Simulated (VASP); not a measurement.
Input:

```
Mo
1.0
   -1.57639     1.57639     1.57639
    1.57639    -1.57639     1.57639
    1.57639     1.57639    -1.57639
Mo
1
Cartesian
  0.00000   0.00000   0.00000
```

The numbers are results of r2SCAN meta-GGA, VASP's PBE PAW potentials (set 64) (plane waves; VASP), not measurements. Numerical set-up: 480 eV cut-off, 20×20×20 Γ-centred mesh, first-order Methfessel-Paxton smearing of 0.10 eV, potentials Mo_sv.

Each row applies one change to this cell, which was relaxed at other settings and keeps the small stress of the first row; at a fixed cut-off the stress holds a Pulay part, so it need not integrate to ΔE exactly. Stress is in GPa, positive when the cell is compressed.

```csv
change,ΔE (meV/atom),σxx,σyy,σzz,"largest shear component, with its sign (GPa)",largest force (eV/Å)
none,0.0,0.59,0.59,0.59,0.00,0.000
uniaxial strain of +0.5 % along z,0.3,-0.22,-0.22,-1.91,0.00,0.000
uniaxial strain of -0.5 % along z,1.0,1.42,1.42,3.18,0.00,0.000
uniaxial strain of +1.0 % along z,1.8,-1.01,-1.01,-4.33,0.00,0.000
uniaxial strain of -1.0 % along z,3.2,2.27,2.27,5.84,0.00,0.000
uniaxial strain of +1.5 % along z,…,…,…,…,…,…
uniaxial strain of -1.5 % along z,6.8,3.13,3.13,8.56,0.00,0.000
uniaxial strain of +2.0 % along z,8.3,-2.53,-2.53,-8.90,0.00,0.000
uniaxial strain of -2.0 % along z,11.8,4.04,4.04,11.34,0.00,0.000
uniaxial strain of +2.5 % along z,…,…,…,…,…,…
uniaxial strain of -2.5 % along z,18.0,4.97,4.97,14.18,0.00,0.000
```

Problem. Complete the blanks.

Solution. 
- uniaxial strain of +1.5 % along z, ΔE (meV/atom): 4.5
- uniaxial strain of +1.5 % along z, σxx: -1.78
- uniaxial strain of +1.5 % along z, σyy: -1.78
- uniaxial strain of +1.5 % along z, σzz: -6.66
- uniaxial strain of +1.5 % along z, largest shear component, with its sign (GPa): 0.00
- uniaxial strain of +1.5 % along z, largest force (eV/Å): 0.000
- uniaxial strain of +2.5 % along z, ΔE (meV/atom): 13.1
- uniaxial strain of +2.5 % along z, σxx: -3.26
- uniaxial strain of +2.5 % along z, σyy: -3.26
- uniaxial strain of +2.5 % along z, σzz: -11.05
- uniaxial strain of +2.5 % along z, largest shear component, with its sign (GPa): 0.00
- uniaxial strain of +2.5 % along z, largest force (eV/Å): 0.000

Failed runs are left out, and for metals the shear rows, which the mesh's noise covers.

The compound is Mo in the bcc structure.
